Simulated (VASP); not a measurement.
```
TbAs
1.0
    4.55420     0.00000     0.00000
   -2.27710     3.94406     0.00000
    0.00000     0.00000     7.45874
Tb As
2 2
Cartesian
  2.27710   1.31468   0.00000
  0.00000   2.62937   3.72937
  2.27710   1.31468   4.66320
  0.00000   2.62937   0.93383
```

The base run (VASP): PBE GGA, plane waves, VASP's PBE PAW potentials (set 64). Run with 400 eV cut-off, 5×5×3 Γ-centred mesh, Gaussian smearing of 0.050 eV, potentials Tb_3 As.

The 4f electrons are frozen in the core of the lanthanide potential, so 4f levels, which can set the real gap, and their magnetism are missing.

One setting is varied; ΔE counts from the most expensive setting. The base run took about 20 core-seconds. Costs are core time on shared hosts, one run each; read them as rough ratios.

The pressure hardly changes with the cut-off here, so its Pulay error is already small at 400 eV.

```tsv
setting	cost over the base run	electronic steps	ΔE (meV/atom)	pressure (GPa)
base run	reference	14	0.2	0.83
ENCUT = 450	within a factor of 2	14	0.1	0.83
ENCUT = 475	within a factor of 2	14	0.1	0.83
ENCUT = 500	within a factor of 2	14	0.0	0.84
ENCUT = 600	within a factor of 2	14	0.0	0.84
ENCUT = 625	within a factor of 2	14	0.0	0.84
ENCUT = 675	within a factor of 2	14	0.0	0.84
ENCUT = 750	about 3 times	14	0.0	0.84
```

Left out are runs that failed, have no time on record or changed the cell.

The structure was generated: TbAs was put into the wurtzite type (P6_3mc), which need not be its known phase. The cell was not relaxed at this level.
